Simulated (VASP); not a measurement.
OSZICAR of a VASP run on Cu:

OSZICAR:
```
       N       E                     dE             d eps       ncg     rms          rms(c)
DAV:   1     0.858688143920E+03    0.85869E+03   -0.35221E+04 13724   0.248E+03
DAV:   2     0.762536794272E+02   -0.78243E+03   -0.76224E+03 13452   0.476E+02
DAV:   3    -0.371118006910E+02   -0.11337E+03   -0.10429E+03 13550   0.232E+02
DAV:   4    -0.415155805221E+02   -0.44038E+01   -0.43528E+01 14975   0.663E+01
DAV:   5    -0.415887813943E+02   -0.73201E-01   -0.73135E-01 15598   0.894E+00    0.230E+01
DAV:   6    -0.364684109598E+02    0.51204E+01   -0.87152E+01 14268   0.130E+02    0.113E+01
DAV:   7    -0.335302532290E+02    0.29382E+01   -0.14688E+01 15038   0.575E+01    0.170E+00
DAV:   8    -0.336104059650E+02   -0.80153E-01   -0.16922E+00 16043   0.391E+01    0.219E+00
DAV:   9    -0.335155262501E+02    0.94880E-01   -0.75657E-01 23101   0.240E+01    0.136E+00
DAV:  10    -0.334960204880E+02    0.19506E-01   -0.11286E-01 19067   0.709E+00    0.103E+00
DAV:  11    -0.334914764643E+02    0.45440E-02   -0.34580E-02 14971   0.292E+00    0.835E-01
DAV:  12    -0.334818976515E+02    0.95788E-02   -0.21931E-02 14923   0.217E+00    0.335E-01
DAV:  13    -0.334802083984E+02    0.16893E-02   -0.72535E-03 16645   0.988E-01    0.533E-02
DAV:  14    -0.334802636423E+02   -0.55244E-04   -0.58044E-04 14785   0.492E-01    0.623E-02
DAV:  15    -0.334802486308E+02    0.15012E-04   -0.12056E-04 14624   0.334E-01    0.514E-02
DAV:  16    -0.334802029780E+02    0.45653E-04   -0.18621E-04 14652   0.181E-01    0.494E-03
DAV:  17    -0.334802042783E+02   -0.13003E-05   -0.12686E-05  7786   0.626E-02
   1 F= -.33480204E+02 E0= -.33480430E+02  d E =0.675890E-03
```

Which electronic solver shows in the log?

It is blocked Davidson (ALGO = Normal, or the opening steps of other solvers). The INCAR had ALGO = Normal.

Can the final energy be trusted as converged?

The calculation finished and met its thresholds. It stopped with EDIFF = 1E-5, NELM = 100 (PBE GGA, plane waves, VASP's PBE PAW potentials (set 64)).

The cell holds nine atoms, one in each (111) plane of fcc Cu, with the planes slid along <112> at one boundary and the atoms not relaxed, so the energy is that of a faulted crystal, not of perfect fcc Cu.
